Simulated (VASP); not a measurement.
## RaSe: single point with PBEsol

Crystal: RaSe.

```
Ra Se
1.0
     4.40777    0.00000    0.00000
     0.00000    4.40777    0.00000
     0.00000    0.00000    4.40777
Ra Se
1 1
Direct
  0.00000 0.00000 0.00000
  0.50000 0.50000 0.50000
```

The cell comes from a database or a generator and needn't be the stable form of this composition.

```yaml
Program: VASP 6.6.1
Task: single point
Functional: PBEsol
Potentials_or_basis: VASP PAW PBE potentials, release 64 (Ra_sv, Se)
Cutoff: 520 eV
k_mesh: 4 × 4 × 4
Occupations: gaussian, width 0.05 eV
Spin: no spin polarisation
```

```yaml
Pressure: -6.3 GPa
Band_gap_on_the_k_mesh: 1.03 eV, indirect (least direct gap 1.18 eV)
```

Levels at points of the mesh, in eV from the valence-band top:
```
           k point  band 6  band 7  band 8  band 9  band 10  band 11
(0.00, 0.00, 0.00)   -0.14   -0.14   -0.14    1.03     1.78     1.78
(0.50, 0.00, 0.00)   -2.40   -0.42   -0.42    2.52     4.61     4.90
(0.50, 0.50, 0.00)   -1.14   -1.14    0.00    1.64     2.78     4.12
(0.50, 0.50, 0.50)   -1.84   -1.84   -1.84    5.71     5.71     5.71
```

It took 16 s on 1 thread of Intel(R) Xeon(R) Platinum 8488C (Sapphire Rapids) (shared host), peak memory 0.2 GiB.

Caveat: the PAW data sets were made with another functional, which shifts forces and pressure a little; spin-orbit coupling is left out, which moves the levels of the heavy elements. PBEsol gaps usually lie below the measured ones, often by a third to a half.
